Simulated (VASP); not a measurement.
Crystal: HgBr.

```
CELL_PARAMETERS angstrom
-2.10445 2.10445 3.30399
2.10445 -2.10445 3.30399
2.10445 2.10445 -3.30399
ATOMIC_POSITIONS crystal
Hg 0.50000 0.50000 0.00000
Br 0.00000 0.00000 0.00000
```

The cell was built by a generator and needn't be a form met in nature.

| Item | Value |
| --- | --- |
| Program | VASP 6.6.1 |
| Task | relaxation of cell and atoms |
| Functional | PBE |
| Potentials or basis | VASP PAW PBE potentials, release 64 (Hg, Br) |
| Cutoff | 600 eV |
| k mesh | 9 × 9 × 9 |
| Occupations | gaussian, width 0.05 eV |
| Spin | no spin polarisation |

At the start: pressure 1.8 GPa; volume 29.26 Å³/atom.

Question: How do energy, volume and symmetry change on relaxing?

Answer: Over 10 steps the energy falls by 14.1 meV/atom and the volume is 32.37 Å³/atom (+10.6 %); space group I4/mmm (No. 139, to 0.05 Å).

Step by step:
| step | energy change (eV) | largest force (eV/Å) | pressure (GPa) | volume (Å³) |
| --- | --- | --- | --- | --- |
| 1 | 0.0000 | 0.0000 | 1.83 | 58.53 |
| 2 | -0.0187 | 0.0000 | 0.32 | 61.40 |
| 3 | -0.0193 | 0.0000 | -0.01 | 62.09 |
| 4 | -0.0193 | 0.0000 | 0.00 | 62.02 |
| 5 | -0.0212 | 0.0000 | 0.07 | 62.22 |
| 6 | -0.0252 | 0.0000 | 0.12 | 62.79 |
| 7 | -0.0271 | 0.0000 | 0.42 | 63.88 |
| 8 | -0.0274 | 0.0000 | 0.31 | 63.62 |
| 9 | -0.0282 | 0.0000 | -0.08 | 65.00 |
| 10 | -0.0283 | 0.0000 | -0.01 | 64.73 |

Final structure:
```
Hg Br
1.0
    -2.12206    2.12206    3.59385
     2.12206   -2.12206    3.59385
     2.12206    2.12206   -3.59385
Hg Br
1 1
Direct
  0.50000 0.50000 0.00000
  0.00000 0.00000 0.00000
```

Caveat: this functional lacks dispersion, which binds the layers, so the pressure and a relaxed spacing across them are unreliable; an odd number of electrons without spin polarisation forces a metal; a magnetic or distorted state may lie lower.

Time and hardware: the PBE cell relaxation behind this (2 atoms in its input) took 2.9 min on one MPI rank of Intel Xeon 6975P-C (Granite Rapids). The command was `mpirun -np 1 vasp_std > vasp.out`. The host was shared with other jobs, which can slow a run.
